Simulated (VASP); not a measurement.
```xyz
6
Lattice="4.4307 0.0000 0.0000 -2.2154 3.8371 0.0000 0.0000 0.0000 9.7456" Properties=species:S:1:pos:R:3 pbc="T T T"
Hg     1.0075     0.0284     6.5030
Hg    -0.5227     0.8887     3.2419
Hg     1.7608     2.9041     0.0029
S      2.3239     0.0140     1.7710
S     -1.1592     2.0895     8.0017
S      1.0204     1.7495     4.8434
```

Calculation: revPBE GGA, VASP's PBE PAW potentials (set 64) (plane waves; VASP 6.6.1). Settings: 300 eV cut-off, 5×5×2 Γ-centred mesh, Gaussian smearing of 0.050 eV, potentials Hg S.

**Question.** What does the run give for the energy per atom (σ→0)?

**Answer.** 
The energy per atom (σ→0) is -1.940 eV/atom.

The absolute energy has meaning only against runs of the same code, potentials and settings.

The structure comes from a computed database's HgS entry, a phase known from measurement. The cell was not relaxed at this level, atoms are displaced from their ideal sites.
